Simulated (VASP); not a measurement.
An input for Quantum ESPRESSO's pw.x (written as the equivalent of a VASP run, and not itself run):

```
&CONTROL
  calculation = 'scf'
  pseudo_dir = './pseudo'
  outdir = './out'
  tprnfor = .true.
  tstress = .true.
/
&SYSTEM
  ibrav = 0
  nat = 3
  ntyp = 2
  ecutwfc = 84
  occupations = 'smearing'
  smearing = 'gaussian'
  degauss = 0.003675
  input_dft = 'pbe'
/
&ELECTRONS
  conv_thr = 7.3e-09
  electron_maxstep = 100
/
ATOMIC_SPECIES
  Mg 24.305 Mg.upf
  Si 28.085 Si.upf
CELL_PARAMETERS angstrom
     0.0000000    3.1799738    3.1322742
     3.1322742    0.0000000    3.1322742
     3.1322742    3.1799738    0.0000000
ATOMIC_POSITIONS crystal
  Mg   0.2500000  0.2500000  0.2500000
  Mg   0.7500000  0.7500000  0.7500000
  Si   1.0000000  1.0000000  0.0000000
K_POINTS automatic
  6 6 6 0 0 0
```

Q: Write the VASP files for the same calculation (PBE).

A: One answer among several that fit: 
INCAR:
```
SYSTEM = Mg2Si
PREC = Accurate; ENCUT = 480; LREAL = .False.
LASPH = .True.
EDIFF = 1E-7; NELM = 100; ALGO = Normal
ISMEAR = 0; SIGMA = 0.05
GGA = PE
ISIF = 2
LWAVE = .False.; LCHARG = .False.
```

### POSCAR
```
Mg2Si
1
    0.0000000000     3.1799738354     3.1322742279
    3.1322742279     0.0000000000     3.1322742279
    3.1322742279     3.1799738354     0.0000000000
Mg Si
2 1
Direct
  0.2500000000   0.2500000000   0.2500000000
  0.7500000000   0.7500000000   0.7500000000
  1.0000000000   1.0000000000   0.0000000000
```

KPOINTS:
```
K-points
0
gamma
 6 6 6
```

POTCAR, in this order: Mg Si (PBE.64 set). Program: vasp_std.

The two are equivalent in intent, not identical: the potentials are each code's own (VASP's PAW set, PseudoDojo norm-conserving files in pw.x), so ENCUT and ecutwfc are chosen apart and not converted; conv_thr bounds pw.x's estimated SCF error, while EDIFF bounds the energy change between steps.

The compound is Mg2Si in the antifluorite structure. This cell was strained or had an atom moved on purpose.
